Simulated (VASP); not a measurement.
Calculation: LDA (Ceperley-Alder, Perdew-Zunger), VASP's LDA PAW potentials (set 64) (plane waves; VASP).

Input for VASP

File POSCAR:
```
PbS
1
    0.0000000000     2.9738610000     2.9738610000
    2.9738610000     0.0000000000     2.9738610000
    2.9738610000     2.9738610000     0.0000000000
Pb S
1 1
Direct
  0.0000000000   0.0000000000   0.0000000000
  0.5000000000   0.5000000000   0.5000000000
```

### INCAR
```
! general
SYSTEM    =  PbS
PREC      =  Accurate
ENCUT     =  300   ! plane-wave cut-off (eV)
LREAL     =  .FALSE.   ! projection in real space or not
LASPH     =  .TRUE.

! electronic loop
EDIFF     =  1E-8   ! SCF stop (eV)
NELM      =  100   ! most electronic steps
ALGO      =  Normal   ! blocked Davidson
LMAXMIX   =  4   ! l cut-off of mixed one-centre charges

! smearing
ISMEAR    =  0
SIGMA     =  0.01

! ions
IBRION    =  8
NSW       =  1   ! most ionic steps
ISIF      =  2   ! forces and stress, cell fixed

! output
LWAVE     =  .FALSE.
LCHARG    =  .FALSE.

! other
LEPSILON  =  .TRUE.
```

File KPOINTS:
```
Automatic mesh
0
Gamma
8 8 8
0 0 0
```

POTCAR, in this order: Pb_d S (LDA.64 set). Program: vasp_std.

Output

**OUTCAR**
```


 HEAD OF MICROSCOPIC STATIC DIELECTRIC TENSOR (INDEPENDENT PARTICLE, excluding Hartree and local field effects)
 ------------------------------------------------------
          42.951560    -0.000000    -0.000000
          -0.000000    42.951560     0.000000
           0.000000    -0.000000    42.951560
 ------------------------------------------------------

 MACROSCOPIC STATIC DIELECTRIC TENSOR (including local field effects in DFT)
 ------------------------------------------------------
          41.692730     0.000000     0.000000
           0.000000    41.692730    -0.000000
           0.000000     0.000000    41.692730
 ------------------------------------------------------

 PIEZOELECTRIC TENSOR (including local field effects)  for field in x, y, z        (e  Angst)
          XX          YY          ZZ          XY          YZ          ZX
  --------------------------------------------------------------------------------
  x     0.00000     0.00000     0.00000     0.00000     0.00000     0.00000
  y     0.00000     0.00000     0.00000     0.00000     0.00000     0.00000
  z     0.00000     0.00000     0.00000     0.00000     0.00000     0.00000

 PIEZOELECTRIC TENSOR (including local field effects)  for field in x, y, z        (C/m^2)
          XX          YY          ZZ          XY          YZ          ZX
  --------------------------------------------------------------------------------
  x     0.00000     0.00000     0.00000     0.00000     0.00000     0.00000
  y     0.00000     0.00000     0.00000     0.00000     0.00000     0.00000
  z     0.00000     0.00000     0.00000     0.00000     0.00000     0.00000

 BORN EFFECTIVE CHARGES (including local field effects) (in |e|, cummulative output)
 ---------------------------------------------------------------------------------
 ion    1
    1     3.21092     0.00000     0.00000
    2     0.00000     3.21092     0.00000
    3     0.00000     0.00000     3.21092
 ion    2
    1    -3.21092     0.00000     0.00000
    2     0.00000    -3.21092     0.00000
    3     0.00000     0.00000    -3.21092

   1 f  =    0.023362 THz     0.146785 2PiTHz    0.779260 cm-1     0.096616 meV

   2 f  =    0.023362 THz     0.146785 2PiTHz    0.779260 cm-1     0.096616 meV

   3 f  =    0.023362 THz     0.146785 2PiTHz    0.779260 cm-1     0.096616 meV

   4 f/i=    0.643029 THz     4.040268 2PiTHz   21.449126 cm-1     2.659352 meV

   5 f/i=    0.643029 THz     4.040268 2PiTHz   21.449126 cm-1     2.659352 meV

   6 f/i=    0.643029 THz     4.040268 2PiTHz   21.449126 cm-1     2.659352 meV

 MACROSCOPIC STATIC DIELECTRIC TENSOR IONIC CONTRIBUTION
 ------------------------------------------------------
           0.000000     0.000000     0.000000
           0.000000     0.000000     0.000000
           0.000000     0.000000     0.000000
 ------------------------------------------------------

 ELASTIC MODULI CONTR FROM IONIC RELAXATION (kBar)
 Direction    XX          YY          ZZ          XY          YZ          ZX
 --------------------------------------------------------------------------------
 XX           0.0000      0.0000      0.0000      0.0000      0.0000      0.0000
 YY           0.0000      0.0000      0.0000      0.0000      0.0000      0.0000
 ZZ           0.0000      0.0000      0.0000      0.0000      0.0000      0.0000
 XY           0.0000      0.0000      0.0000      0.0000      0.0000      0.0000
 YZ           0.0000      0.0000      0.0000      0.0000      0.0000      0.0000
 ZX           0.0000      0.0000      0.0000      0.0000      0.0000      0.0000
 --------------------------------------------------------------------------------

 PIEZOELECTRIC TENSOR IONIC CONTR  for field in x, y, z        (C/m^2)
          XX          YY          ZZ          XY          YZ          ZX
  --------------------------------------------------------------------------------
  x     0.00000     0.00000     0.00000     0.00000     0.00000     0.00000
  y     0.00000     0.00000     0.00000     0.00000     0.00000     0.00000
  z     0.00000     0.00000     0.00000     0.00000     0.00000     0.00000
```
(Selected blocks of OUTCAR.)

At this cut-off the stress carries a Pulay error, which pulls relaxed volumes low. The dielectric response may not be converged in the k-mesh; for small gaps it tends to come out too large. The Born charges and the soft optical mode may suffer from the mesh too, so the imaginary frequency doesn't show that real PbS is unstable. The zero ionic part of the dielectric tensor is not a physical result: the polar optical modes are imaginary here, so the static ionic response is undefined, whereas a stable rocksalt crystal with such Born charges has a positive one.

The structure is PbS in the rocksalt structure, with a typed cell. The cell was not relaxed at this level. The run is one of a series of settings (EDIFF = 1E-8, GGA removed, IBRION = 8, LEPSILON = .TRUE., NSW = 1, SIGMA = 0.01, POTCAR Pb_d S (LDA.64 set) against the base run), some of them coarse on purpose.
